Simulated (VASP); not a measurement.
# SnI2 (I4/mmm) in VASP: single point with PBEsol

Aim: the single point of SnI2 with PBEsol.

Program: VASP 6.6.1. These are calculated values, not measurements. Logs are shortened: lines on timing, memory, paths and dates and some standing lists are left out, and cuts for length are marked.

**1. The cell of the first run**

Symmetry: I4/mmm, No. 139, tetragonal system. The conventional cell has a = 5.438 Å, b = 5.438 Å, c = 7.652 Å, α = 90.00°, β = 90.00°, γ = 90.00°. Around Sn (site symmetry 4/mmm) lie 8 I at 3.32 Å. I (site symmetry -4m2) has 4 Sn at 3.32 Å as nearest neighbours.

The cell was built by a generator and needn't be a form met in nature.

**2. Single point, PBEsol (strain zz of -0.005)**

INCAR reads:

```
PREC = Accurate
ENCUT = 520
EDIFF = 1E-7
ISMEAR = 0
SIGMA = 0.01
LREAL = F
LASPH = T
NELM = 60
ALGO = Normal
ISIF = 2
LWAVE = F
LCHARG = F
GGA = PS
NBANDS = 21
```

KPOINTS reads:

```
regular mesh
0
Gamma
  6 6 6
```

POSCAR reads:

```
SnI2
1.0
    0.0000000000      3.8449939394      3.8257689697
    3.8449939394      0.0000000000      3.8257689697
    3.8449939394      3.8449939394      0.0000000000
Sn I
1 2
Direct
    0.0000000000      0.0000000000      0.0000000000
    0.2500000000      0.2500000000      0.2500000000
    0.7500000000      0.7500000000      0.7500000000
```

Potentials or basis: VASP PAW PBE potentials, release 64 (Sn_d, I).

Started as:

```
cat potpaw_PBE.64/Sn_d/POTCAR potpaw_PBE.64/I/POTCAR > POTCAR
mpirun -np 1 vasp_std > vasp.out
```

OUTCAR:

```text
PREC = Accurate
   ENCUT = 520
   EDIFF = 1E-7
   ISMEAR = 0
   LREAL = F
   LASPH = T
   NELM = 60
   ISIF = 2
   GGA = PS

 ion  position               nearest neighbor table
   1  0.000  0.000  0.000-   3 3.32   3 3.32   2 3.32   2 3.32   3 3.32   2 3.32   3 3.32   2 3.32

   2  0.250  0.250  0.250-   1 3.32   1 3.32   1 3.32   1 3.32
   3  0.750  0.750  0.750-   1 3.32   1 3.32   1 3.32   1 3.32

  LATTYP: Found a body centered tetragonal cell.
 ALAT       =     5.4376425763
 C/A-ratio  =     1.4071424946

  Lattice vectors:

 A1 = (   0.0000000000,  -3.8449939394,  -3.8257689697)
 A2 = (   0.0000000000,   3.8449939394,  -3.8257689697)
 A3 = (   3.8449939394,   0.0000000000,   3.8257689697)

Analysis of symmetry for initial positions (statically):
=====================================================================
 Subroutine PRICEL returns:
 Original cell was already a primitive cell.

 Routine SETGRP: Setting up the symmetry group for a
 body centered tetragonal supercell.

 Subroutine GETGRP returns: Found 16 space group operations
 (whereof 16 operations were pure point group operations)
 out of a pool of 16 trial point group operations.

The static configuration has the point symmetry D_4h.

Analysis of symmetry for dynamics (positions and initial velocities):
=====================================================================
 Subroutine PRICEL returns:
 Original cell was already a primitive cell.

 Routine SETGRP: Setting up the symmetry group for a
 body centered tetragonal supercell.

 Subroutine GETGRP returns: Found 16 space group operations
 (whereof 16 operations were pure point group operations)
 out of a pool of 16 trial point group operations.

The dynamic configuration has the point symmetry D_4h.

 Subroutine INISYM returns: Found 16 space group operations
 (whereof 16 operations are pure point group operations),
 and found     1 'primitive' translations

----------------------------------------------------------------------------------------

                                     Primitive cell

  volume of cell :     113.1202

  direct lattice vectors                    reciprocal lattice vectors
     0.000000000  3.844993939  3.825768970    -0.130039217  0.130039217  0.130692680
     3.844993939  0.000000000  3.825768970     0.130039217 -0.130039217  0.130692680
     3.844993939  3.844993939  0.000000000     0.130039217  0.130039217 -0.130692680

  length of vectors
     5.424065505  5.424065505  5.437642576     0.225612438  0.225612438  0.225612438

  position of ions in fractional coordinates (direct lattice)
     0.000000000  0.000000000  0.000000000
     0.250000000  0.250000000  0.250000000
     0.750000000  0.750000000  0.750000000

  ion indices of the primitive-cell ions
   primitive index   ion index
                 1           1
                 2           2
                 3           3

----------------------------------------------------------------------------------------

 KPOINTS: regular mesh

Automatic generation of k-mesh.
 Grid dimensions read from file:
 generate k-points for:    6    6    6

 Generating k-lattice:

  Cartesian coordinates                     Fractional coordinates (reciprocal lattice)
    -0.021673203  0.021673203  0.021782113     0.166666667  0.000000000  0.000000000
     0.021673203 -0.021673203  0.021782113     0.000000000  0.166666667  0.000000000
     0.021673203  0.021673203 -0.021782113     0.000000000  0.000000000  0.166666667

  Length of vectors
     0.037602073  0.037602073  0.037602073

  Shift w.r.t. Gamma in fractional coordinates (k-lattice)
     0.000000000  0.000000000  0.000000000

 Subroutine IBZKPT returns following result:
 ===========================================

 Found     30 irreducible k-points:

 Following reciprocal coordinates:
            Coordinates               Weight
  0.000000  0.000000  0.000000      1.000000
  0.166667  0.000000  0.000000      8.000000
  0.333333  0.000000  0.000000      8.000000
  0.500000  0.000000  0.000000      4.000000
  0.166667  0.166667  0.000000      2.000000
  0.333333  0.166667  0.000000      8.000000
[... 16 lines left out ...]
  0.333333  0.000000  0.333333      4.000000
  0.500000  0.000000  0.333333     16.000000
 [... further k-points ...]
   k-points           NKPTS =     30   k-points in BZ     NKDIM =     30   number of bands    NBANDS=     21
   number of dos      NEDOS =    301   number of ions     NIONS =      3
   total plane-waves  NPLWV =  64000
   dimension x,y,z NGX =    40 NGY =   40 NGZ =   40
   dimension x,y,z NGXF=    80 NGYF=   80 NGZF=   80
   ions per type =               1   2
   NGX,Y,Z   is equivalent  to a cutoff of  12.26, 12.26, 12.23 a.u.
   NGXF,Y,Z  is equivalent  to a cutoff of  24.52, 24.52, 24.46 a.u.
 SYSTEM =  unknown system
   PREC   = accura    normal or accurate (medium, high low for compatibility)
   ISTART =      0    job   : 0-new  1-cont  2-samecut
   ICHARG =      2    charge: 1-file 2-atom 10-const
   ISPIN  =      1    spin polarized calculation?
   LNONCOLLINEAR =      F non collinear calculations
   LSORBIT =      F    spin-orbit coupling
   LASPH  =      T    aspherical Exc in radial PAW
   ENCUT  =  520.0 eV  38.22 Ry    6.18 a.u.  10.09 10.09 10.11*2*pi/ulx,y,z
   NELM   =     60;   NELMIN=  2; NELMDL= -5     # of ELM steps
   EDIFF  = 0.1E-06   stopping-criterion for ELM
   LREAL  =      F    real-space projection
   EDIFFG = 0.1E-05   stopping-criterion for IOM
   NSW    =      0    number of steps for IOM
   IBRION =     -1    ionic relax: 0-MD 1-quasi-New 2-CG
   NFREE  =      0    steps in history (QN), initial steepest desc. (CG)
   ISIF   =      2    stress and relaxation
   ISYM   =      2    0-nonsym 1-usesym 2-fastsym
   POTIM  = 0.5000    time-step for ionic-motion
   TEBEG  =    0.0;   TEEND  =   0.0 temperature during run
   PSTRESS=    0.0 pullay stress
   NELECT =      28.0000    total number of electrons
   NUPDOWN=      -1.0000    fix difference up-down
   EMIN   =  10.00;   EMAX   =-10.00  energy-range for DOS
   EFERMI =   0.00;   METHOD = LEGACY
   ISMEAR =     0;   SIGMA  =   0.01  broadening in eV -4-tet -1-fermi 0-gaus
   EFERMI_NEDOS =   21; number of points for ismear=-14 and -15
   IALGO  =     38    algorithm
   IMIX   =      4    mixing-type and parameters
     AMIX     =   0.40;   BMIX     =  1.00
     AMIX_MAG =   1.60;   BMIX_MAG =  1.00
  volume/ion in A,a.u.               =      37.71       254.46
  Fermi-wavevector in a.u.,A,eV,Ry     =   1.027892  1.942434 14.375398  1.056562
  Thomas-Fermi vector in A             =   2.161860
   LORBIT       =      0    0 simple, 1 ext, 2 COOP (PROOUT), +10 PAW based schemes
   GGA     = PS    functional components
   LHFCALC =     F    Hartree Fock is set to
   AEXX    =    0.0000 exact exchange contribution
   IVDW    =     0    specifies the selected vdW correction
   LEPSILON=     F    determine dielectric tensor
   LRPA    =     F    only Hartree local field effects (RPA)
 non-spin polarized calculation
 Gauss-broadening in eV      SIGMA  =   0.01
  energy-cutoff  :      520.00
  volume of cell :      113.12
 maximum number of plane-waves:      3079
   NGX = 21   NGY = 21   NGZ = 21

 number of electron      27.9999991 magnetization

 Free energy of the ion-electron system (eV)
  ---------------------------------------------------
  ext. energy  EPLUGINS =         0.00000000
  ---------------------------------------------------
  free energy    TOTEN  =        -8.87280422 eV

  energy without entropy =       -8.87280422  energy(sigma->0) =       -8.87280422

 E-fermi :   3.9794     XC(G=0):  -8.6712

 val. band max:        3.8395253323   @ k =   0.5000   0.5000   0.0000
 cond. band min:       5.1474545892   @ k =   0.1667   0.1667   0.0000
 fundamental gap:      1.3079292569
 Fermi energy:         3.9794488286

 k-point     1 :       0.0000    0.0000    0.0000
  band No.  band energies     occupation
      1     -17.3672      2.00000
      2     -17.3672      2.00000
      3     -17.3671      2.00000
      4     -17.3670      2.00000
      5     -17.3667      2.00000
      6      -8.9631      2.00000
[... 13 lines left out ...]
     20       9.6041      0.00000
     21      14.0205      0.00000

 k-point     2 :       0.1667    0.0000    0.0000
  band No.  band energies     occupation
      1     -17.3675      2.00000
      2     -17.3671      2.00000
      3     -17.3671      2.00000
      4     -17.3668      2.00000
      5     -17.3666      2.00000
      6      -8.8565      2.00000
[... 13 lines left out ...]
     20      10.2542      0.00000
     21      12.6376      0.00000

 k-point     3 :       0.3333    0.0000    0.0000
  band No.  band energies     occupation
      1     -17.3682      2.00000
      2     -17.3673      2.00000
      3     -17.3671      2.00000
      4     -17.3662      2.00000
      5     -17.3662      2.00000
      6      -8.5631      2.00000
[... 13 lines left out ...]
     20      10.6062      0.00000
     21      12.3979      0.00000

 k-point     4 :       0.5000    0.0000    0.0000
  band No.  band energies     occupation
      1     -17.3686      2.00000
      2     -17.3673      2.00000
      3     -17.3671      2.00000
      4     -17.3660      2.00000
      5     -17.3660      2.00000
      6      -8.1841      2.00000
[... 13 lines left out ...]
     20      10.5737      0.00000
     21      12.8192      0.00000

 k-point     5 :       0.1667    0.1667    0.0000
  band No.  band energies     occupation
      1     -17.3676      2.00000
      2     -17.3671      2.00000
      3     -17.3668      2.00000
      4     -17.3668      2.00000
      5     -17.3666      2.00000
      6      -8.8234      2.00000
[... 13 lines left out ...]
     20      10.5885      0.00000
     21      12.9761      0.00000
[... 382 lines left out ...]
     20      11.3150      0.00000
     21      12.3698      0.00000

 k-point    22 :      -0.3333    0.5000    0.1667
  band No.  band energies     occupation
      1     -17.3687      2.00000
      2     -17.3673      2.00000
      3     -17.3668      2.00000
      4     -17.3664      2.00000
      5     -17.3657      2.00000
      6      -8.1995      2.00000
[... 13 lines left out ...]
     20      11.2710      0.00000
     21      11.7616      0.00000

 k-point    23 :       0.3333    0.0000    0.3333
  band No.  band energies     occupation
      1     -17.3693      2.00000
      2     -17.3671      2.00000
      3     -17.3666      2.00000
      4     -17.3661      2.00000
      5     -17.3658      2.00000
      6      -8.5124      2.00000
[... 13 lines left out ...]
     20      11.8226      0.00000
     21      12.0078      0.00000

 k-point    24 :       0.5000    0.0000    0.3333
  band No.  band energies     occupation
      1     -17.3693      2.00000
      2     -17.3671      2.00000
      3     -17.3666      2.00000
      4     -17.3661      2.00000
      5     -17.3657      2.00000
      6      -8.3187      2.00000
[... 13 lines left out ...]
     20      11.4541      0.00000
     21      11.8180      0.00000

 [... further k-points ...]
[... 5 lines left out ...]
  --------------------------------------------------------------------------------------
  -------------------------------------------------------------------------------------
  Total        0.0495223      0.0495223      0.2297821      0.0000000      0.0000000      0.0000000
  in kB        0.7014096      0.7014096      3.2545183      0.0000000      0.0000000      0.0000000
  external PRESSURE =       1.5524458 kB  Pullay stress =       0.0000000 kB

 VOLUME and BASIS-vectors are now :
 -----------------------------------------------------------------------------
  energy-cutoff  :      520.00
  volume of cell :      113.12
      direct lattice vectors                 reciprocal lattice vectors
     0.000000000  3.844993939  3.825768970    -0.130039217  0.130039217  0.130692680
     3.844993939  0.000000000  3.825768970     0.130039217 -0.130039217  0.130692680
     3.844993939  3.844993939  0.000000000     0.130039217  0.130039217 -0.130692680

 POSITION                                       TOTAL-FORCE (eV/Angst)
 -----------------------------------------------------------------------------------
      0.00000      0.00000      0.00000        -0.000000      0.000000      0.000000
      1.92250      1.92250      1.91288         0.000000      0.000000      0.000000
      5.76749      5.76749      5.73865        -0.000000     -0.000000     -0.000000
 -----------------------------------------------------------------------------------
    total drift:                               -0.000000      0.000000      0.000000

  FREE ENERGIE OF THE ION-ELECTRON SYSTEM (eV)
  ---------------------------------------------------
  free  energy   TOTEN  =        -8.8728042179 eV

  energy  without entropy=       -8.8728042179  energy(sigma->0) =       -8.87280422
```

Wall time 48 s (1 thread of AMD EPYC 9R14 (Zen 4), shared host); peak memory 0.24 GiB.

Results:

| Quantity | Value |
| --- | --- |
| Free energy | -8.8728 eV |
| Pressure | 0.2 GPa |
| Band gap on the k mesh | 1.31 eV, indirect (least direct gap 1.68 eV) |

Caveat: the PAW data sets were made with another functional, which shifts forces and pressure a little; spin-orbit coupling is left out, which moves the levels of the heavy elements.
